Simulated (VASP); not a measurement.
Data:

```
Mg2Ge
1.0
    0.00000     3.25890     3.25890
    3.25890     0.00000     3.25890
    3.25890     3.25890     0.00000
Mg Ge
2 1
Cartesian
  1.62945   1.62945   1.62945
  4.88835   4.88835   4.88835
  0.00000   0.00000   0.00000
```

Calculation: PBE GGA, VASP's PBE PAW potentials (set 64) (plane waves; VASP 6.6.1). Settings: 400 eV cut-off, 8×8×8 Γ-centred mesh, Gaussian smearing of 0.050 eV, potentials Mg Ge_d.

**Question.** Give the stress tensor in GPa (positive for a compressed cell).

**Answer.** 
```
-2.30   0.00   0.00
 0.00  -2.30   0.00
 0.00   0.00  -2.30
```
The pressure is its mean diagonal, -2.30 GPa.

The compound is Mg2Ge in the antifluorite structure. The cell was not relaxed at this level. The run is one of a series of settings (KPOINTS 8×8×8 Γ-centred mesh against the base run), some of them coarse on purpose.
